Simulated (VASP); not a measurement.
All values below come from PBE GGA with D3 dispersion (Becke-Johnson damping), VASP's PBE PAW potentials (set 64) (plane waves; VASP).

VASP ran on this input.

### POSCAR
```
Sb slab of C/Sb
4.2608450
  1.0000000000   0.0000000000   0.0000000000
 -0.4999998827   0.8660254011   0.0000000000
  0.0000000000   0.0000000000   4.7556505810
Sb
4
Direct
  0.0000000000   0.0000000000   0.3681563990
  0.3333330000   0.6666670000   0.4451860347
  0.6666670000   0.3333330000   0.5548139653
  0.0000000000   0.0000000000   0.6318436010
```

### INCAR
```
ALGO = Normal
DIPOL = 0.5 0.5 0.5
EDIFF = 1E-6
ENCUT = 450
GGA = PE
IDIPOL = 3
ISMEAR = 1
IVDW = 12
LASPH = .True.
LCHARG = .False.
LDIPOL = .True.
LMAXMIX = 4
LORBIT = 11
LREAL = Auto
LVHAR = .True.
LWAVE = .False.
NELM = 100
NELMIN = 4
PREC = Normal
SIGMA = 0.1
SYMPREC = 1E-4
SYSTEM = Sb slab of C/Sb
```

### KPOINTS
```
Automatic mesh
0
Gamma
7 7 1
0 0 0
```

POTCAR, in this order: Sb (PBE.64 set). Program: vasp_std. Read from the step before: WAVECAR.

Output

OSZICAR:
```
       N       E                     dE             d eps       ncg     rms          rms(c)
DAV:   1    -0.162790916210E+02   -0.16279E+02    0.64275E-13   112   0.638E-06    0.182E-07
DAV:   2    -0.162790916210E+02    0.38426E-10    0.21970E-11   112   0.157E-06    0.184E-07
DAV:   3    -0.162790916209E+02    0.23533E-10    0.49130E-12   112   0.776E-07    0.185E-07
DAV:   4    -0.162790916210E+02   -0.36607E-10    0.57564E-12   112   0.491E-07
   1 F= -.17612032E+02 E0= -.17612414E+02  d E =0.114782E-02
```

OUTCAR:
```
------------------------ aborting loop because EDIFF is reached ----------------------------------------
 Edisp (eV)   -1.33294
  FORCE on cell =-STRESS in cart. coord.  units (eV):
  Direction    XX          YY          ZZ          XY          YZ          ZX
  --------------------------------------------------------------------------------------
  Total      -0.74675    -0.74675     0.11017    -0.00000     0.00000    -0.00000
  in kB      -3.75541    -3.75541     0.55403    -0.00000     0.00000    -0.00000
  external pressure =       -2.32 kB  Pullay stress =        0.00 kB
  volume of cell :      318.59
      direct lattice vectors                 reciprocal lattice vectors
     4.260845000  0.000000000  0.000000000     0.234695231  0.135501323  0.000000000
    -2.130422000  3.690000000  0.000000000     0.000000000  0.271002710  0.000000000
     0.000000000  0.000000000 20.263090000     0.000000000  0.000000000  0.049350815
 POSITION                                       TOTAL-FORCE (eV/Angst)
 -----------------------------------------------------------------------------------
      0.00000      0.00000      7.45999        -0.000000     -0.000000     -0.024304
     -0.00000      2.46000      9.02084        -0.000000      0.000000     -0.013083
      2.13042      1.23000     11.24225         0.000000      0.000000      0.013083
      0.00000      0.00000     12.80310         0.000000      0.000000      0.024304
 -----------------------------------------------------------------------------------
    total drift:                               -0.000000     -0.000000      0.000000
  FREE ENERGIE OF THE ION-ELECTRON SYSTEM (eV)
  ---------------------------------------------------
  free  energy   TOTEN  =       -17.6120317324 eV

  energy  without entropy=      -17.6131795554  energy(sigma->0) =      -17.61241434

 total charge

# of ion       s       p       d       tot
------------------------------------------
    1        1.214   1.158   0.022   2.395
    2        1.205   1.148   0.039   2.393
    3        1.205   1.148   0.039   2.393
    4        1.214   1.158   0.022   2.395
--------------------------------------------------
tot          4.839   4.613   0.123   9.575
```
(Selected blocks of OUTCAR.)

The cell is a thin slab of two Sb bilayers with vacuum, built from Sb (a7). Its in-plane lattice is strained to fit graphite's √3 × √3 cell for a C/Sb contact, so the energy and stress are not those of a slab at antimony's own lattice constant.
